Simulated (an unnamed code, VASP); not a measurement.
# Two plane-wave programs on Li2ICl

POSCAR

```
Li2ICl
1.0
    4.1107292205      0.0000000000      0.0000000000
    0.0000000000      4.1107292205      0.0000000000
    0.0000000000      0.0000000000      5.4935797928
Cl Li I
1 2 1
Direct
    0.0000000000      0.0000000000      0.0000000000
    0.0000000000      0.0000000000      0.5000000000
    0.5000000000      0.5000000000      0.0000000000
    0.5000000000      0.5000000000      0.5000000000
```

The input INCAR.step1:

```
SYSTEM = Li2ICl
PREC     = Accurate       ! precision mode
ENCUT    = 520            ! plane-wave cutoff, eV
ISMEAR   = 0              ! smearing method
SIGMA    = 0.01           ! smearing width, eV
LREAL    = .False.        ! projectors in reciprocal space
LASPH    = .True.         ! aspherical terms in the spheres
NELM     = 100            ! most SCF steps
NBANDS   = 18             ! bands
GGA      = PE             ! functional
ALGO     = Normal         ! electronic algorithm
EDIFF    = 1E-4           ! SCF threshold, eV
LWAVE    = .True.         ! write WAVECAR
LCHARG   = .False.        ! write CHGCAR
```

The input INCAR.step2:

```
SYSTEM = Li2ICl
PREC     = Accurate       ! precision mode
ENCUT    = 520            ! plane-wave cutoff, eV
EDIFF    = 1E-6           ! SCF threshold, eV
ISMEAR   = 0              ! smearing method
SIGMA    = 0.01           ! smearing width, eV
LREAL    = .False.        ! projectors in reciprocal space
LASPH    = .True.         ! aspherical terms in the spheres
NELM     = 100            ! most SCF steps
ALGO     = Normal         ! electronic algorithm
ISIF     = 2              ! what is computed and relaxed
LWAVE    = .False.        ! write WAVECAR
LCHARG   = .False.        ! write CHGCAR
METAGGA  = R2SCAN         ! meta-GGA
LMIXTAU  = .True.       
NBANDS   = 18             ! bands
ISTART   = 1
```

KPOINTS

```
Automatic mesh
0
Gamma
  6 6 6
  0 0 0
```

Input for the unnamed code:

```yaml
crystal:
  lattice:
    - [4.1107292205, 0.0, 0.0]
    - [0.0, 4.1107292205, 0.0]
    - [0.0, 0.0, 5.4935797928]
  atoms:
    - { symbol: Cl, position: [0.0, 0.0, 0.0] }
    - { symbol: Li, position: [0.0, 0.0, 0.5] }
    - { symbol: I, position: [0.5, 0.5, 0.5] }
    - { symbol: Li, position: [0.5, 0.5, 0.0] }
kpoints:
  mp_grid: { grid: [6, 6, 6] }
  band_path:
    path:
      - [0.0, 0.0, 0.0]
      - [0.0, 0.5, 0.0]
      - [0.5, 0.5, 0.0]
      - [0.0, 0.0, 0.5]
      - [0.0, 0.5, 0.5]
      - [0.5, 0.5, 0.5]
    npoints: 1
hamiltonian:
  xc: r2scan
scf:
  occupations: { method: fixed }
  n_extra_bands: 5
output:
  forces: true
  stress: true
  eigenvalues: true
```

Change from the starting cell: epitaxial_xy strain +2.3%.

Alike in both runs: task single point; functional r2SCAN; k mesh 6 × 6 × 6; no spin polarisation.

|  | VASP | unnamed code |
| --- | --- | --- |
| version | VASP 6.6.1 | unnamed code |
| potentials or method | VASP PAW PBE potentials, release 64 (Cl, Li_sv, I) | plane waves, PAW |
| plane-wave cutoff (eV) | 520 | 500 |
| occupations | gaussian, width 0.01 eV | fixed |
| valence electrons in the cell | 20 | 30 |

|  | VASP | unnamed code | unnamed code less VASP |
| --- | --- | --- | --- |
| gap on the k mesh at the Fermi level (eV) | 5.36 | 5.40 | +0.037 |

The two sets of potentials don't hold the same shells in valence.

Caveats: spin-orbit coupling is left out, which moves the levels of the heavy elements. A k mesh can miss the band edges.

Time and hardware:

- unnamed code: 7.2 s of wall time on 4 threads (processor not recorded), started by `dft run input.yaml --threads 4 --pin off --max-ram 3686MiB --backend cpu --events-out ev --progress --plain --runs-dir out`.

Each run was timed once on a host shared with other jobs, which can slow it. A run may also have computed things that aren't shown. The unnamed code was a development build. These times show the scale of the cost.
